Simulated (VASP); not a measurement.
OSZICAR of a VASP run on CsBr (space group Pm-3m):

**OSZICAR**
```
...
RMM:   2    -0.766334597213E+02    0.81036E+00   -0.39005E+00   820   0.144E+01
RMM:   3    -0.767008061357E+02   -0.67346E-01   -0.71101E-02   841   0.153E+00
RMM:   4    -0.767014912695E+02   -0.68513E-03   -0.21920E-03   870   0.250E-01
RMM:   5    -0.767015238507E+02   -0.32581E-04   -0.72864E-05   881   0.390E-02
RMM:   6    -0.767015245033E+02   -0.65269E-06    0.13605E-06   883   0.821E-03
RMM:   7    -0.767015245118E+02   -0.84215E-08    0.47391E-06   813   0.229E-03
RMM:   8    -0.767015245102E+02    0.15528E-08    0.79677E-06   686   0.130E-03
RMM:   9    -0.767015246135E+02   -0.10330E-06    0.10691E-06   587   0.115E-03
RMM:  10    -0.767015247215E+02   -0.10798E-06   -0.12688E-05   534   0.113E-03
RMM:  11    -0.767015246250E+02    0.96523E-07   -0.41458E-05   521   0.113E-03
RMM:  12    -0.767015247213E+02   -0.96372E-07   -0.14535E-06   511   0.112E-03
 Linear response to external field (no local field effect), progress :
  Direction:   1
       N       E                     dE             d eps       ncg     rms          rms(c)
RMM:   1    -0.412435622992E+00   -0.41244E+00   -0.10531E+00   955   0.322E+00
RMM:   2    -0.411352190431E+00    0.10834E-02   -0.87690E-03   848   0.547E-01
RMM:   3    -0.411420501157E+00   -0.68311E-04   -0.11899E-04   844   0.470E-02
RMM:   4    -0.411422093907E+00   -0.15928E-05   -0.25654E-06   863   0.629E-03
RMM:   5    -0.411422124322E+00   -0.30415E-07   -0.42583E-08   768   0.970E-04
RMM:   6    -0.411422125056E+00   -0.73371E-09    0.66142E-08   594   0.220E-04
 Linear response to external field (no local field effect), progress :
  Direction:   2
       N       E                     dE             d eps       ncg     rms          rms(c)
RMM:   1    -0.508038643159E+00   -0.50804E+00   -0.13681E+00   948   0.345E+00
RMM:   2    -0.506644955914E+00    0.13937E-02   -0.11750E-02   859   0.625E-01
RMM:   3    -0.506730793093E+00   -0.85837E-04   -0.16929E-04   854   0.547E-02
RMM:   4    -0.506732781914E+00   -0.19888E-05   -0.40279E-06   884   0.760E-03
RMM:   5    -0.506732822850E+00   -0.40936E-07   -0.21685E-07   793   0.120E-03
RMM:   6    -0.506732825457E+00   -0.26071E-08   -0.87738E-08   632   0.248E-04
 Linear response to external field (no local field effect), progress :
  Direction:   3
       N       E                     dE             d eps       ncg     rms          rms(c)
RMM:   1    -0.707432423129E+00   -0.70743E+00   -0.21544E+00   917   0.386E+00
RMM:   2    -0.707190472634E+00    0.24195E-03   -0.15550E-02   831   0.612E-01
RMM:   3    -0.707316971322E+00   -0.12650E-03   -0.21736E-04   846   0.568E-02
RMM:   4    -0.707319597992E+00   -0.26267E-05   -0.50408E-06   860   0.778E-03
RMM:   5    -0.707319654625E+00   -0.56633E-07   -0.21136E-07   760   0.123E-03
RMM:   6    -0.707319656887E+00   -0.22620E-08   -0.23563E-08   593   0.273E-04
 Linear response to external field, progress :
  Direction:   1
       N       E                     dE             d eps       ncg     rms          rms(c)
RMM:   1    -0.542591619279E+00   -0.54259E+00   -0.15247E+00  1879   0.351E+00
RMM:   2    -0.541730168782E+00    0.86145E-03   -0.11917E-02  1681   0.592E-01    0.147E+00
RMM:   3    -0.488714002890E+00    0.53016E-01   -0.78826E-02  1624   0.144E+00    0.711E-01
RMM:   4    -0.498325724550E+00   -0.96117E-02   -0.58208E-02  1624   0.121E+00    0.166E-01
RMM:   5    -0.509541934256E+00   -0.11216E-01   -0.12885E-03  1705   0.248E-01    0.180E-02
RMM:   6    -0.509489218399E+00    0.52716E-04   -0.47412E-05  1720   0.303E-02    0.129E-02
RMM:   7    -0.509638693389E+00   -0.14947E-03   -0.20160E-06  1702   0.843E-03    0.374E-03
RMM:   8    -0.509716874623E+00   -0.78181E-04   -0.10549E-07  1781   0.237E-03    0.847E-04
RMM:   9    -0.509714784749E+00    0.20899E-05    0.43275E-08  1723   0.537E-04    0.696E-05
RMM:  10    -0.509711853268E+00    0.29315E-05    0.52485E-08  1540   0.198E-04    0.392E-05
RMM:  11    -0.509712254893E+00   -0.40163E-06    0.34325E-08   915   0.107E-04    0.171E-05
RMM:  12    -0.509712258685E+00   -0.37923E-08    0.83112E-08   826   0.107E-04    0.309E-06
 Linear response to external field, progress :
  Direction:   2
       N       E                     dE             d eps       ncg     rms          rms(c)
RMM:   1    -0.542662069720E+00   -0.54266E+00   -0.15255E+00  1878   0.351E+00
RMM:   2    -0.541726947931E+00    0.93512E-03   -0.12122E-02  1679   0.595E-01    0.147E+00
RMM:   3    -0.488727442287E+00    0.53000E-01   -0.78960E-02  1627   0.144E+00    0.711E-01
RMM:   4    -0.498323583856E+00   -0.95961E-02   -0.58107E-02  1622   0.121E+00    0.166E-01
RMM:   5    -0.509525887450E+00   -0.11202E-01   -0.12818E-03  1708   0.247E-01    0.179E-02
RMM:   6    -0.509491698240E+00    0.34189E-04   -0.46791E-05  1720   0.298E-02    0.129E-02
RMM:   7    -0.509643032866E+00   -0.15133E-03   -0.21208E-06  1703   0.846E-03    0.358E-03
RMM:   8    -0.509717182246E+00   -0.74149E-04   -0.19769E-07  1782   0.227E-03    0.860E-04
RMM:   9    -0.509714825652E+00    0.23566E-05   -0.74746E-08  1722   0.518E-04    0.655E-05
RMM:  10    -0.509712113189E+00    0.27125E-05   -0.70282E-08  1561   0.190E-04    0.270E-05
RMM:  11    -0.509712348856E+00   -0.23567E-06   -0.39718E-08   916   0.951E-05    0.163E-05
RMM:  12    -0.509712363563E+00   -0.14707E-07   -0.53438E-08   814   0.964E-05    0.269E-06
 Linear response to external field, progress :
  Direction:   3
       N       E                     dE             d eps       ncg     rms          rms(c)
RMM:   1    -0.542653028287E+00   -0.54265E+00   -0.15254E+00  1878   0.351E+00
RMM:   2    -0.541729615444E+00    0.92341E-03   -0.12020E-02  1679   0.594E-01    0.147E+00
RMM:   3    -0.488722686823E+00    0.53007E-01   -0.78929E-02  1624   0.144E+00    0.711E-01
RMM:   4    -0.498328470970E+00   -0.96058E-02   -0.58223E-02  1623   0.121E+00    0.166E-01
RMM:   5    -0.509534834715E+00   -0.11206E-01   -0.12952E-03  1710   0.248E-01    0.179E-02
RMM:   6    -0.509491556962E+00    0.43278E-04   -0.49788E-05  1720   0.303E-02    0.129E-02
RMM:   7    -0.509639728318E+00   -0.14817E-03   -0.23722E-06  1699   0.842E-03    0.380E-03
RMM:   8    -0.509717162146E+00   -0.77434E-04   -0.21277E-07  1778   0.242E-03    0.887E-04
RMM:   9    -0.509715039484E+00    0.21227E-05    0.91779E-08  1713   0.539E-04    0.645E-05
RMM:  10    -0.509712125768E+00    0.29137E-05   -0.41224E-09  1542   0.191E-04    0.266E-05
RMM:  11    -0.509712363572E+00   -0.23780E-06   -0.26377E-08   912   0.981E-05    0.157E-05
RMM:  12    -0.509712367180E+00   -0.36076E-08   -0.85999E-08   818   0.972E-05    0.206E-06
 Linear response DOF=           2
 Linear response progress:
  Degree of freedom:   1/  2
       N       E                     dE             d eps       ncg     rms          rms(c)
RMM:   1    -0.170981851400E+00   -0.17098E+00    0.11158E-01  1796   0.195E+00
RMM:   2    -0.172842045743E+00   -0.18602E-02   -0.23244E-03  1519   0.323E-01    0.187E-02
RMM:   3    -0.172874573670E+00   -0.32528E-04   -0.46712E-05  1697   0.454E-02    0.820E-03
RMM:   4    -0.172851862931E+00    0.22711E-04   -0.84190E-06  1696   0.175E-02    0.205E-03
RMM:   5    -0.172848508623E+00    0.33543E-05   -0.15471E-07  1761   0.275E-03    0.433E-04
RMM:   6    -0.172847788141E+00    0.72048E-06   -0.14335E-08  1765   0.648E-04    0.132E-04
RMM:   7    -0.172847149660E+00    0.63848E-06   -0.65010E-09  1738   0.137E-04    0.344E-05
RMM:   8    -0.172846762389E+00    0.38727E-06   -0.60142E-09  1790   0.698E-05    0.434E-06
RMM:   9    -0.172846740316E+00    0.22074E-07   -0.52683E-09  1756   0.419E-05    0.193E-06
RMM:  10    -0.172846748118E+00   -0.78026E-08   -0.36063E-09  1617   0.377E-05    0.696E-07
 Linear response progress:
  Degree of freedom:   2/  2
       N       E                     dE             d eps       ncg     rms          rms(c)
RMM:   1    -0.143656302084E+00   -0.14366E+00    0.65863E-02  1986   0.189E+00
RMM:   2    -0.143057627728E+00    0.59867E-03   -0.26523E-03  1533   0.276E-01    0.451E-02
RMM:   3    -0.143396366928E+00   -0.33874E-03   -0.11207E-04  1605   0.502E-02    0.232E-02
RMM:   4    -0.143794058731E+00   -0.39769E-03   -0.58245E-05  1556   0.363E-02    0.837E-03
RMM:   5    -0.143798217784E+00   -0.41591E-05   -0.33863E-06  1727   0.108E-02    0.247E-03
RMM:   6    -0.143800422652E+00   -0.22049E-05   -0.58078E-08  1744   0.118E-03    0.124E-03
RMM:   7    -0.143802029105E+00   -0.16065E-05   -0.27754E-08  1650   0.859E-04    0.381E-04
RMM:   8    -0.143800439311E+00    0.15898E-05   -0.40790E-09  1762   0.208E-04    0.476E-05
RMM:   9    -0.143800443592E+00   -0.42804E-08   -0.56785E-09  1734   0.882E-05    0.151E-05
 Linear response finished
```

Question: Which electronic solver shows in the log?

Answer: It is RMM-DIIS, here in the linear-response part of the run. These lines don't tell the ALGO of the ground-state run: the INCAR had ALGO = Normal, which stands for blocked Davidson.

Question: Did the linear-response calculation run to its end, and are the energies in these lines total energies of the crystal?

Answer: It ran to its end: each loop stopped well before the limit of NELM = 100 steps, and the log closes with "Linear response finished". The energies below the "Linear response" headings belong to the response to a field or a displacement. Those in the first block, ahead of these headings, come from re-optimising the orbitals of the unperturbed crystal. Neither kind is the total energy of the crystal. The run had EDIFF = 1E-8 (LDA (Ceperley-Alder, Perdew-Zunger), plane waves, VASP's LDA PAW potentials (set 64)).

The structure comes from a computed database's CsBr entry (Pm-3m); how it stands against other phases isn't given here. It was relaxed first, which changed the volume by -12 %.
